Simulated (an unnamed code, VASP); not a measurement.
# AlGaP2 (AlP/GaP(110) interface): VASP beside the unnamed code

Aim: how closely do two programs agree when they are given the same cell, functional and k mesh? Of the first pair: The structure shown is the start of the unnamed-code relaxation below; VASP solves that cell, so the two are compared at the walk's first step.

Program: the unnamed code. Level of theory: plane waves, with VASP 6.6.1 beside it; PBE. Results are calculated unless marked as measured.

**1. Set-up**

The cell holds 32 atoms: 8 Al, 16 P and 8 Ga. Cell: a = 3.854 Å, b = 5.451 Å, c = 31.335 Å, α = 90.0°, β = 90.0°, γ = 90.0°. The structure's axis is c.

**2. The unnamed code: relaxation, PBE**

The unnamed code runs on its default PAW (the set named soft_2) files.

The two programs are compared at the cell with which this relaxation starts, whose forces are those of its first step.

Contents of input.yaml:

```yaml
crystal:
  lattice:
    - [3.8544390642, 0.0, 0.0]
    - [0.0, 5.451, 0.0]
    - [0.0, 0.0, 31.3353564054]
  atoms:
    - { symbol: Al, position: [0.0, 0.001333187, 0.0] }
    - { symbol: P, position: [0.5, 0.748666813, 0.0] }
    - { symbol: Al, position: [0.5, 0.501333187, 0.0625435374] }
    - { symbol: P, position: [0.0, 0.248666813, 0.0625435374] }
    - { symbol: Al, position: [0.0, 0.001333187, 0.1250870749] }
    - { symbol: P, position: [0.5, 0.748666813, 0.1250870749] }
    - { symbol: Al, position: [0.5, 0.501333187, 0.1876306123] }
    - { symbol: P, position: [0.0, 0.248666813, 0.1876306123] }
    - { symbol: Al, position: [0.0, 0.001333187, 0.2501741498] }
    - { symbol: P, position: [0.5, 0.748666813, 0.2501741498] }
    - { symbol: Al, position: [0.5, 0.501333187, 0.3127176872] }
    - { symbol: P, position: [0.0, 0.248666813, 0.3127176872] }
    - { symbol: Al, position: [0.0, 0.001333187, 0.3752612247] }
    - { symbol: P, position: [0.5, 0.748666813, 0.3752612247] }
    - { symbol: Al, position: [0.5, 0.501333187, 0.4378047621] }
    - { symbol: P, position: [0.0, 0.248666813, 0.4378047621] }
    - { symbol: Ga, position: [0.0, 0.001068008, 0.5003047621] }
    - { symbol: P, position: [0.5, 0.748931992, 0.5003047621] }
    - { symbol: Ga, position: [0.5, 0.501068008, 0.5627612247] }
    - { symbol: P, position: [0.0, 0.248931992, 0.5627612247] }
    - { symbol: Ga, position: [0.0, 0.001068008, 0.6252176872] }
    - { symbol: P, position: [0.5, 0.748931992, 0.6252176872] }
    - { symbol: Ga, position: [0.5, 0.501068008, 0.6876741498] }
    - { symbol: P, position: [0.0, 0.248931992, 0.6876741498] }
    - { symbol: Ga, position: [0.0, 0.001068008, 0.7501306123] }
    - { symbol: P, position: [0.5, 0.748931992, 0.7501306123] }
    - { symbol: Ga, position: [0.5, 0.501068008, 0.8125870749] }
    - { symbol: P, position: [0.0, 0.248931992, 0.8125870749] }
    - { symbol: Ga, position: [0.0, 0.001068008, 0.8750435374] }
    - { symbol: P, position: [0.5, 0.748931992, 0.8750435374] }
    - { symbol: Ga, position: [0.5, 0.501068008, 0.9375] }
    - { symbol: P, position: [0.0, 0.248931992, 0.9375] }
hamiltonian:
  xc: pbe
kpoints:
  mp_grid: { grid: [8, 6, 1] }
scf:
  occupations: { method: fermi_dirac, width: 0.01 }
  convergence: { dr2_threshold: 1.0e-09 }
output:
  eigenvalues: true
  write_potential: true
  write_density: true
  volumetric_format: npy
  elf: true
relax:
  cell: { fix: [a, b, alpha, beta, gamma] }
  f_tol: 0.01
  max_steps: 40
checkpoint:
  write: pbe.run
  compress: false
  write_wavefunctions: false
```

Command:

```console
$ dft run input.yaml --threads 4 --pin off --max-ram 8192MiB --backend cpu --events-out ev --progress --plain --runs-dir out
```

Numbers of over 12 decimals in the logs are rounded to 6 here.

Output:

```text
Engine: dft, aarch64-unknown-linux-gnu
Pseudopotentials: kind: paw
Pseudopotential: Al, paw, valence charge 3, recommended cutoff 420 eV (normal), Al.paw
Pseudopotential: P, paw, valence charge 5, recommended cutoff 420 eV (normal), P.paw
Pseudopotential: Ga, paw, valence charge 13, recommended cutoff 420 eV (normal), Ga.paw
Functional definition: PBE
  parameter kappa = 0.804
  parameter beta = 0.066725
  exchange = pbe_x(kappa = kappa, mu = beta*pi^2/3)
  correlation = pbe_c(beta = beta)
Crystal: 32 atoms, lattice volume = 658.373 Å³
Basis set: ecut = 420 eV, 12907 PW (Γ), exchange–correlation on 54×80×432 points (8 copies of the dense FFT grid, shifted against one another)
Bands: 136, of which v1, the nominal top of the filled ones, is band 104 counted from 1 (103 counted from 0)
Symmetry: 4 space group operations
Space group: Pmn21 (ITA 31), of the structure as read, at distance tolerance 8.7e-5 Å
k-points: 20 of 48 (time reversal used)
Non-local potential: Al, projectors of the file, l = 0: 2, l = 1: 2, l = 2: 1
Non-local potential: P, projectors of the file, l = 0: 2, l = 1: 2, l = 2: 2
Non-local potential: Ga, projectors of the file, l = 0: 2, l = 1: 2, l = 2: 3, l = 3: 1
PAW form: soft (Blöchl's): semilocal exchange-correlation on the pseudo side does not see the compensation charge
PAW one-centre angular grid: Al, 110 points (default); XC on 64 Gauss nodes
PAW one-centre angular grid: P, 110 points (default); XC on 64 Gauss nodes
PAW one-centre angular grid: Ga, 590 points (default); XC on 64 Gauss nodes
Initial density: superposition of atomic densities (neutral atoms: chi_scale 0, normalization atom), corrected by the library's trained network
Initial wavefunctions: pseudopotential atomic-orbital guess
Functional: x = pbe(κ = 0.804, μ = 0.219515), c = pbe(β = 0.066725)
SCF iter   1: F=—  HF=-46671.950656 eV  |F-HF|=—  |Δ(HF+E_count)|=         —  Δρ=1.38e-3  dr2=2.32e-2  ethr=1.77e-3  ⟨swp⟩=8.0  Hψ=12557  notcnv=0  defer=184
preconditioner: auto → Resta (q_TF=auto, 2.252 Å⁻¹)  ε∞=3.9  [insulator: Δε(μ)=1.184 eV  Ē_g=12.173 eV  σ=0.010 eV  W_gap=1.00  n_scr=134 (ndim 8)  ℏωp=20.9 eV  f_vac=0.000  D(μ)=0.00/eV (n_scr^D=0)  ε∞_Penn≈3.9]
SCF iter   2: F=—  HF=-46671.929024 eV  |F-HF|=—  |Δ(HF+E_count)|=   2.16e-2  Δρ=8.62e-4  dr2=6.83e-3  ethr=1.12e-5  ⟨swp⟩=3.0  Hψ=5890  notcnv=0  defer=524
SCF iter   3: F=—  HF=-46671.929738 eV  |F-HF|=—  |Δ(HF+E_count)|=   7.14e-4  Δρ=4.80e-4  dr2=1.22e-3  ethr=3.28e-6  ⟨swp⟩=2.4  Hψ=4406  notcnv=0  defer=524
SCF iter   4: F=—  HF=-46671.928984 eV  |F-HF|=—  |Δ(HF+E_count)|=   7.54e-4  Δρ=1.53e-4  dr2=1.52e-4  ethr=5.86e-7  ⟨swp⟩=2.0  Hψ=4356  notcnv=0  defer=524
SCF iter   5: F=—  HF=-46671.929114 eV  |F-HF|=—  |Δ(HF+E_count)|=   1.30e-4  Δρ=4.47e-5  dr2=1.67e-5  ethr=7.31e-8  ⟨swp⟩=2.0  Hψ=4276  notcnv=0  defer=524
SCF iter   6: F=—  HF=-46671.929031 eV  |F-HF|=—  |Δ(HF+E_count)|=   8.28e-5  Δρ=1.08e-5  dr2=7.48e-7  ethr=8.02e-9  ⟨swp⟩=2.0  Hψ=4352  notcnv=0  defer=524
SCF iter   7: F=—  HF=-46671.929032 eV  |F-HF|=—  |Δ(HF+E_count)|=   6.71e-7  Δρ=4.23e-6  dr2=1.26e-7  ethr=3.60e-10  ⟨swp⟩=2.2  Hψ=4283  notcnv=0  defer=524
SCF iter   8: F=—  HF=-46671.929032 eV  |F-HF|=—  |Δ(HF+E_count)|=   2.50e-8  Δρ=2.18e-6  dr2=1.81e-8  ethr=6.04e-11  ⟨swp⟩=2.0  Hψ=4276  notcnv=0  defer=524
SCF iter   9: F=—  HF=-46671.929032 eV  |F-HF|=—  |Δ(HF+E_count)|=   1.03e-8  Δρ=6.37e-7  dr2=1.61e-9  ethr=8.68e-12  ⟨swp⟩=2.0  Hψ=4274  notcnv=0  defer=524
SCF iter  10: F=-46671.929032 eV  HF=-46671.929032 eV  |F-HF|=7.28e-12  |Δ(HF+E_count)|=  3.93e-10  Δρ=7.68e-8  dr2=5.25e-11  ethr=1.00e-12  ⟨swp⟩=17.3  Hψ=20636  notcnv=0
SCF 1 converged in 10 iterations: F = -46671.929032 eV  dr2 = 5.25e-11
  greatest PAW one-centre occupation: 0.994 electrons in one spin orbital (limit 2), on the Ga atom at site 30 (counted from 0), in its partial waves of l = 2
relax step   1: F+E_penalty+E_count = -46671.92903170 eV  Δ(F+E_penalty+E_count) = +0.000e0 eV  max|allowed force component| = 5.681e-2 eV/Å  Δτ_max = 0.0000 Å  P = +1.199 GPa  Ω = 658.373 Å³  fix = [a, b, alpha, beta, gamma]  reactions: a +2.027, b +1.538 GPa  (10 SCF iters, accepted)
Crystal: 32 atoms, lattice volume = 658.413 Å³
Initial density: handed on by an earlier stage of this run
Initial wavefunctions: those handed on with the density
iter 1 solved again at ethr=6.94e-8 eV; its pass at ethr=3.10e-3 eV (dr2=1.44e-4 eV) is discarded
SCF iter   1: F=—  HF=-46671.929728 eV  |F-HF|=—  |Δ(HF+E_count)|=         —  Δρ=1.33e-4  dr2=1.62e-4  ethr=6.94e-8  ⟨swp⟩=4.8  Hψ=9902  notcnv=0  defer=10
preconditioner: auto → Resta (q_TF=auto, 2.252 Å⁻¹)  ε∞=3.9  [insulator: Δε(μ)=1.227 eV  Ē_g=12.177 eV  σ=0.010 eV  W_gap=1.00  n_scr=134 (ndim 8)  ℏωp=20.9 eV  f_vac=0.000  D(μ)=0.00/eV (n_scr^D=0)  ε∞_Penn≈3.9]
[...]
atom  23  Ga    -0.00000000    -0.00001678    -0.00031738
  atom  24  P     -0.00000000    -0.00022016     0.00016797
  atom  25  Ga    -0.00000000    -0.00001678     0.00031738
  atom  26  P     -0.00000000    -0.00022016    -0.00016797
  atom  27  Ga     0.00000000    -0.00029461    -0.00071625
  atom  28  P      0.00000000     0.00003530    -0.00052168
  atom  29  Ga    -0.00000000     0.00043507     0.00105154
  atom  30  P     -0.00000000     0.00078305     0.00096572
  atom  31  Ga     0.00000000    -0.00080059    -0.00119492
  atom  32  P      0.00000000     0.00029376    -0.00010686
  max |Σ_I F_I| component: 4.52e-7 eV/Å
--- Stress (GPa, compression-positive) ---
        2.044511      -0.000000       0.000000
       -0.000000       1.533536       0.000000
        0.000000       0.000000       0.000401
  P = ⅓ Tr σ = 1.1928 GPa (11.928 kbar)
--- Band table (eV; the first three rows and the last of 20) ---
  k-point 0: bands = [... 100 lower, 5.8707, 6.0145, 6.0195, 6.1477, 7.3820, 7.8519, 7.9823, 8.0323, ... 28 higher]
  k-point 1: bands = [... 100 lower, 5.7637, 5.7823, 5.7964, 5.8589, 7.5168, 7.9892, 8.0129, 8.3133, ... 28 higher]
  k-point 2: bands = [... 100 lower, 5.2799, 5.2845, 5.3592, 5.3604, 7.8619, 8.1711, 8.2007, 8.3397, ... 28 higher]
  k-point 19: bands = [... 100 lower, 4.8986, 4.8986, 5.0157, 5.0157, 7.9300, 7.9300, 8.7126, 8.7126, ... 28 higher]
--- Relaxed structure (3 steps of the walk, 3 accepted, 1 SCFs on fresh bases) ---
  F+E_penalty+E_count = -46671.92968773 eV   max|allowed force component| = 1.195e-3 eV/Å   (the final SCF, on the basis selected at the relaxed cell)
  cell:  # Å, volume = 658.4394 Å³
    - [3.8544390642, 0.0, 0.0]
    - [0.0, 5.451, 0.0]
    - [0.0, 0.0, 31.338519]
  atoms:
    - { symbol: Al, position: [0, 0.00112006, 2.6692723164248483e-5] }
    - { symbol: P, position: [0.5, 0.749376, 5.142478426157055e-5] }
    - { symbol: Al, position: [0.5, 0.501502, 0.062513] }
    - { symbol: P, position: [0, 0.248967, 0.062539] }
    - { symbol: Al, position: [0, 0.00158966, 0.125090] }
    - { symbol: P, position: [0.5, 0.749054, 0.125067] }
    - { symbol: Al, position: [0.5, 0.501618, 0.187622] }
    - { symbol: P, position: [0, 0.249035, 0.187634] }
    - { symbol: Al, position: [0, 0.00161816, 0.250183] }
    - { symbol: P, position: [0.5, 0.749035, 0.250170] }
    - { symbol: Al, position: [0.5, 0.501590, 0.312715] }
    - { symbol: P, position: [0, 0.249054, 0.312737] }
    - { symbol: Al, position: [0, 0.00150209, 0.375292] }
    - { symbol: P, position: [0.5, 0.748967, 0.375266] }
    - { symbol: Al, position: [0.5, 0.501120, 0.437778] }
    - { symbol: P, position: [0, 0.249376, 0.437753] }
    - { symbol: Ga, position: [0, 0.000924055, 0.500387] }
    - { symbol: P, position: [0.5, 0.748222, 0.500240] }
    - { symbol: Ga, position: [0.5, 0.500964, 0.562795] }
    - { symbol: P, position: [0, 0.248820, 0.562795] }
    - { symbol: Ga, position: [0, 0.00077175, 0.625217] }
    - { symbol: P, position: [0.5, 0.748638, 0.625243] }
    - { symbol: Ga, position: [0.5, 0.500756, 0.687687] }
    - { symbol: P, position: [0, 0.248642, 0.687671] }
    - { symbol: Ga, position: [0, 0.000756064, 0.750118] }
    - { symbol: P, position: [0.5, 0.748642, 0.750134] }
    - { symbol: Ga, position: [0.5, 0.500772, 0.812588] }
    - { symbol: P, position: [0, 0.248638, 0.812562] }
    - { symbol: Ga, position: [0, 0.000963789, 0.875010] }
    - { symbol: P, position: [0.5, 0.748820, 0.875010] }
    - { symbol: Ga, position: [0.5, 0.500924, 0.937418] }
    - { symbol: P, position: [0, 0.248222, 0.937565] }
```

Run time: 4.5 min. Hardware: 4 threads of Arm Neoverse V2, shared host; peak memory 2.7 GiB.

The column dr2 measures how far the density is from self-consistency, as an energy; F and HF (Harris–Foulkes) agree once it is small.

**3. VASP: single point, PBE, start cell, pair 1**

The same cell, functional, mesh and smearing now go to VASP, with its own data sets.

Lines of VASP's logs that name or quote its potential files are left out.

Contents of INCAR:

```
SYSTEM = AlGaP2
PREC = Accurate
ENCUT = 400
EDIFF = 1E-06
NELM = 120
ISMEAR = -1
SIGMA = 0.01
LREAL = Auto
ALGO = Normal
GGA = PE
NBANDS = 128
LORBIT = 11
LWAVE = .FALSE.
LCHARG = .FALSE.
ISIF = 2
LASPH = .TRUE.
GGA_COMPAT = .FALSE.
EFERMI = MIDGAP
KPAR = 4
```

Contents of POSCAR:

```
AlGaP2
1.0
    3.8544390000      0.0000000000      0.0000000000
    0.0000000000      5.4510000000      0.0000000000
    0.0000000000      0.0000000000     31.3353560000
Al P Ga
8 16 8
Direct
    0.0000000649      0.0013331499      1.0000000000
    0.5000000648      0.5013331499      0.0625435371
    0.0000000649      0.0013331499      0.1250870742
    0.5000000648      0.5013331499      0.1876306112
    0.0000000649      0.0013331499      0.2501741483
    0.5000000648      0.5013331499      0.3127176854
    0.0000000649      0.0013331499      0.3752612225
    0.5000000648      0.5013331499      0.4378047596
    0.5000000648      0.7486668501      1.0000000000
    0.0000000649      0.2486668501      0.0625435371
    0.5000000648      0.7486668501      0.1250870742
    0.0000000649      0.2486668501      0.1876306112
    0.5000000648      0.7486668501      0.2501741483
    0.0000000649      0.2486668501      0.3127176854
    0.5000000648      0.7486668501      0.3752612225
    0.0000000649      0.2486668501      0.4378047596
    0.5000000648      0.7489319391      0.5003047516
    0.0000000649      0.2489319391      0.5627612304
    0.5000000648      0.7489319391      0.6252176774
    0.0000000649      0.2489319391      0.6876741563
    0.5000000648      0.7489319391      0.7501306032
    0.0000000649      0.2489319391      0.8125870821
    0.5000000648      0.7489319391      0.8750435291
    0.0000000649      0.2489319391      0.9375000079
    0.0000000649      0.0010680609      0.5003047516
    0.5000000648      0.5010680609      0.5627612304
    0.0000000649      0.0010680609      0.6252176774
    0.5000000648      0.5010680609      0.6876741563
    0.0000000649      0.0010680609      0.7501306032
    0.5000000648      0.5010680609      0.8125870821
    0.0000000649      0.0010680609      0.8750435291
    0.5000000648      0.5010680609      0.9375000079
```

Contents of KPOINTS:

```
Automatic mesh
0
Gamma
8 6 1
0 0 0
```

Potentials, in the order of the species: Al, P and Ga_d (PBE family, release 64).

Command:

```console
$ mpirun -np 4 vasp_std
```

Output:

```text
[banner, memory and clock lines left out]
running    4 mpi-ranks, on    1 nodes
[...]
LDA part: xc-table for (Slater+PW92), standard interpolation
 POSCAR, INCAR and KPOINTS ok, starting setup
[...]
entering main loop
       N       E                     dE             d eps       ncg     rms          rms(c)
DAV:   1     0.183671169499E+04    0.18367E+04   -0.69150E+04  5128   0.162E+03
DAV:   2     0.196658310405E+03   -0.16401E+04   -0.15768E+04  5920   0.452E+02
DAV:   3    -0.126718041160E+03   -0.32338E+03   -0.30016E+03  6280   0.165E+02
DAV:   4    -0.159049082126E+03   -0.32331E+02   -0.31885E+02  6800   0.504E+01
[...]
DAV:  15    -0.155944341111E+03   -0.43406E-05   -0.50157E-05  6312   0.998E-02    0.385E-03
DAV:  16    -0.155944344026E+03   -0.29148E-05   -0.34038E-05  7192   0.338E-02    0.191E-03
DAV:  17    -0.155944344091E+03   -0.65153E-07   -0.11510E-06  3440   0.131E-02
   1 F= -.15594434E+03 E0= -.15594434E+03  d E =0.000000E+00
```

From OUTCAR (step 3):

```text
  Total        7.6705818      5.6914426     -0.5171397      0.0000000      0.0000000      0.0000000
  in kB       18.6666721     13.8503565     -1.2584806      0.0000000      0.0000000      0.0000000
  external PRESSURE =      10.4195160 kB  Pullay stress =       0.0000000 kB

 POSITION                                       TOTAL-FORCE (eV/Angst)
 -----------------------------------------------------------------------------------
      0.00000      0.00727      0.00000         0.000000     -0.022908     -0.019053
      1.92722      2.73277      1.95982         0.000000     -0.007915     -0.010445
      0.00000      0.00727      3.91965         0.000000     -0.007139     -0.001048
      1.92722      2.73277      5.87947         0.000000     -0.007472      0.000099
      0.00000      0.00727      7.83930         0.000000     -0.007472     -0.000099
      1.92722      2.73277      9.79912         0.000000     -0.007139      0.001048
      0.00000      0.00727     11.75894         0.000000     -0.007915      0.010445
      1.92722      2.73277     13.71877         0.000000     -0.022908      0.019053
      1.92722      4.08098      0.00000         0.000000      0.060283      0.041180
      0.00000      1.35548      1.95982         0.000000      0.006876      0.003978
      1.92722      4.08098      3.91965         0.000000      0.011191     -0.000526
      0.00000      1.35548      5.87947         0.000000      0.006585      0.000888
      1.92722      4.08098      7.83930         0.000000      0.006585     -0.000888
      0.00000      1.35548      9.79912         0.000000      0.011191      0.000526
[...]
-----------------------------------------------------------------------------------
    total drift:                               -0.000859      0.000055      0.000256

  FREE ENERGIE OF THE ION-ELECTRON SYSTEM (eV)
  ---------------------------------------------------
  free  energy   TOTEN  =      -155.9443440909 eV

  energy  without entropy=     -155.9443440909  energy(sigma->0) =     -155.94434409

[... 3 further parts left out ...]
[key lines of the parts left out:]
E-fermi :   5.3397
```

The run ends at a pressure of 1.04 GPa, with forces up to 0.073 eV/Å.

**4. Side by side**

Known differences besides the potentials themselves: the cutoff is 420 eV in the unnamed code and 400 eV in VASP (PREC = Accurate, projectors in real space). Total energies have different zeros and are not compared.

The largest component of a force difference here is 5 meV/Å.

(Continued in part 2 of 2.)

[Lines on the potential files, build, host, timing and source positions are cut from VASP's logs without a mark.]

[Logs are printed without paths, hosts, clocks, repeated set-up lines and the standing remarks that a program may print on its own settings, such as how far it seeks lower states.]

[Hosts, paths, dates, database ids (printed as entryN), source tags and the programs' standing remarks are cut or masked in the printed files.]

[VASP runs that did not converge can be left out without a line of their own.]
